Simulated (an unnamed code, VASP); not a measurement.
**Two plane-wave programs on RbRu2**

```
Rb Ru
1.0
     4.06480    0.00000    0.00000
    -2.03240    3.52022    0.00000
     0.00000    0.00000    4.38890
Rb Ru
1 2
Direct
  0.00000 0.00000 0.00000
  0.33333 0.66667 0.50000
  0.66667 0.33333 0.50000
```

Alike in both runs: task relaxation of cell and atoms; functional PBE; k mesh 6 × 6 × 4; occupations gaussian, width 0.1 eV; no spin polarisation.

```csv
,VASP,unnamed code
version,VASP 6.6.1,unnamed code
potentials or method,"VASP PAW PBE potentials, release 64 (Rb_sv, Ru_pv)","scalar-relativistic, plane waves, PAW"
plane-wave cutoff (eV),600,420
valence electrons in the cell,37,41
```

|  | VASP | unnamed code | unnamed code less VASP |
| --- | --- | --- | --- |
| gap on the k mesh at the Fermi level, each at its own relaxed structure (eV) | none | none | - |
| relaxed volume (Å³/atom) | 28.10 | 28.10 | +0.004 |
| relaxed cell length with the largest relative difference (Å) | 5.975 | 5.983 | +0.0081 |
| energy change over the relaxation (meV/atom) | -473 | -476 | -3.1 |

A gap of «none» marks a metal or a gap that the smearing closes. The two sets of potentials don't hold the same shells in valence.

Caveats: the volume moved by over 15 % (VASP).

Cost of the runs:

|  | VASP | unnamed code |
| --- | --- | --- |
| wall time | not given | 23 s |
| run on | 1 core | 1 thread |
| processor | Intel Xeon 6975P-C (Granite Rapids) | Arm Neoverse V2 |
| launch command | `mpirun -np 1 vasp_std > vasp.out` | `dft run input.yaml --threads 1 --pin off --max-ram 2560MiB --backend cpu --events-out ev --progress --plain --runs-dir out` |

Each time is that of a single run on a host shared with other jobs, which can slow it. The unnamed code's time covers its whole relaxation, of 12 steps. The unnamed code was a development build.
